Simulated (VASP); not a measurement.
Calculation: exact exchange on PBE orbitals, VASP's PBE PAW potentials (set 64) (plane waves; VASP).

VASP ran on this input.

### INCAR
```
SYSTEM = GaN
PREC = Normal
ENCUT = 500
EDIFF = 1E-8
NELM = 1
ALGO = Eigenval
LREAL = .FALSE.
LASPH = .TRUE.
ISMEAR = 0
SIGMA = 0.01
GGA = PE
LWAVE = .FALSE.
LCHARG = .FALSE.
AEXX = 1.0
ALDAC = 0.0
AGGAC = 0.0
LHFCALC = .TRUE.
PRECFOCK = Normal
ISYM = 3
```

### POSCAR
```
GaN
1
    0.0000000000     2.2294560000     2.2294560000
    2.2294560000     0.0000000000     2.2294560000
    2.2294560000     2.2294560000     0.0000000000
Ga N
1 1
Direct
  0.0000000000   0.0000000000   0.0000000000
  0.2500000000   0.2500000000   0.2500000000
```

**KPOINTS**
```
Automatic mesh
0
Gamma
4 4 4
0 0 0
```

POTCAR, in this order: Ga_d_GW N_GW_new (PBE.64 set). Program: vasp_std. Read from the step before: WAVECAR.

The run wrote:

File OUTCAR:
```
 ion  position               nearest neighbor table
   1  0.000  0.000  0.000-   2 1.93   2 1.93   2 1.93   2 1.93
   2  0.250  0.250  0.250-   1 1.93   1 1.93   1 1.93   1 1.93
  LATTYP: Found a face centered cubic cell.
 ALAT       =     4.4589120000
 Subroutine PRICEL returns:
 Original cell was already a primitive cell.
 Subroutine GETGRP returns: Found 24 space group operations
The static configuration has the point symmetry T_d .
The dynamic configuration has the point symmetry T_d .
 Subroutine INISYM returns: Found 24 space group operations
 Subroutine IBZKPT returns following result:
 Found      8 irreducible k-points:

 Following reciprocal coordinates:
            Coordinates               Weight
  0.000000  0.000000  0.000000      1.000000
  0.250000  0.000000  0.000000      8.000000
  0.500000  0.000000  0.000000      4.000000
  0.250000  0.250000  0.000000      6.000000
  0.500000  0.250000  0.000000     24.000000
 -0.250000  0.250000  0.000000     12.000000
  0.500000  0.500000  0.000000      3.000000
 -0.250000  0.500000  0.250000      6.000000
 Subroutine IBZKPT_HF returns following result:
   k-points           NKPTS =      8   k-points in BZ     NKDIM =     64   number of bands    NBANDS=     13
   number of dos      NEDOS =    301   number of ions     NIONS =      2
   total plane-waves  NPLWV =   5832
   dimension x,y,z NGX =    18 NGY =   18 NGZ =   18
   dimension x,y,z NGXF=    36 NGYF=   36 NGZF=   36
   ions per type =               1   1
   PREC   = normal    normal or accurate (medium, high low for compatibility)
   ISTART =      1    job   : 0-new  1-cont  2-samecut
   ICHARG =      0    charge: 1-file 2-atom 10-const
   ISPIN  =      1    spin polarized calculation?
   LNONCOLLINEAR =      F non collinear calculations
   LSORBIT =      F    spin-orbit coupling
   INIWAV =      1    electr: 0-lowe 1-rand  2-diag
   ENCUT  =  500.0 eV  36.75 Ry    6.06 a.u.   5.75  5.75  5.75*2*pi/ulx,y,z
   NELM   =      1;   NELMIN=  2; NELMDL=  0     # of ELM steps
   EDIFF  = 0.1E-07   stopping-criterion for ELM
   LREAL  =      F    real-space projection
   NLSPLINE    = F    spline interpolate recip. space projectors
   LMAXMIX     =    2 max onsite mixed and CHGCAR
   VOSKOWN=      0    Vosko Wilk Nusair interpolation
   EDIFFG = 0.1E-06   stopping-criterion for IOM
   NSW    =      0    number of steps for IOM
   NBLOCK =      1;   KBLOCK =      1    inner block; outer block
   IBRION =     -1    ionic relax: 0-MD 1-quasi-New 2-CG
   NFREE  =      0    steps in history (QN), initial steepest desc. (CG)
   ISIF   =      0    stress and relaxation
   ISYM   =      3    0-nonsym 1-usesym 2-fastsym
   TEIN   =    0.0    initial temperature
   TEBEG  =    0.0;   TEEND  =   0.0 temperature during run
   SMASS  =  -3.00    Nose mass-parameter (am)
   PSTRESS=    0.0 pullay stress
   NELECT =      18.0000    total number of electrons
   EFERMI =   0.00;   METHOD = LEGACY
   ISMEAR =     0;   SIGMA  =   0.01  broadening in eV -4-tet -1-fermi 0-gaus
   IALGO  =      3    algorithm
   LDIAG  =      T    sub-space diagonalisation (order eigenvalues)
   IMIX   =      1    mixing-type and parameters
     AMIX     =   0.40;   BMIX     =  1.00
     AMIX_MAG =   1.60;   BMIX_MAG =  1.00
     AMIN     =   0.10
   GGA     = PE    functional components
   VOSKOWN =     0    Vosko Wilk Nusair interpolation
   LHFCALC =     T    Hartree Fock is set to
   NKREDX  =     1    reduce k-point grid by
   AEXX    =    1.0000 exact exchange contribution
   HFSCREEN=    0.0000 screening length (either q_TF or 0.3 A-1)
   HFRCUT  =    0.0000 spherical cutoff for potential kernel
   AGGAX   =    0.0000 GGA exchange part
   ALDAC   =    0.0000 LDA correlation
   AGGAC   =    0.0000 GGA correlation
...
```

OSZICAR:
```
       N       E                     dE             d eps       ncg     rms          rms(c)
EIG:   1    -0.229539988362E+02   -0.22954E+02    0.00000E+00     0   0.000E+00
   1 F= -.22953999E+02 E0= -.22953999E+02  d E =-.139303E-20
```

**OUTCAR**
```
------------------------ aborting loop because EDIFF is reached ----------------------------------------
  volume of cell :       22.16
      direct lattice vectors                 reciprocal lattice vectors
     0.000000000  2.229456000  2.229456000    -0.224269956  0.224269956  0.224269956
     2.229456000  0.000000000  2.229456000     0.224269956 -0.224269956  0.224269956
     2.229456000  2.229456000  0.000000000     0.224269956  0.224269956 -0.224269956
  FREE ENERGIE OF THE ION-ELECTRON SYSTEM (eV)
  ---------------------------------------------------
  free  energy   TOTEN  =       -22.9539988362 eV

  energy  without entropy=      -22.9539988362  energy(sigma->0) =      -22.95399884

  exchange ACFDT corr.  =         0.00000000  see jH, gK, PRB 81, 115126
```
(Selected blocks of OUTCAR.)

The energy is the Hartree-Fock energy evaluated once on fixed PBE orbitals; it holds no correlation energy.

The compound is GaN in the zinc blende structure, a metastable form; wurtzite is the usual one. This cell is one point of a volume scan, at 0.96 of the reference volume. The k-mesh is coarse (spacing up to 0.61 per Å, 2π included), so the numbers may not be converged in it.
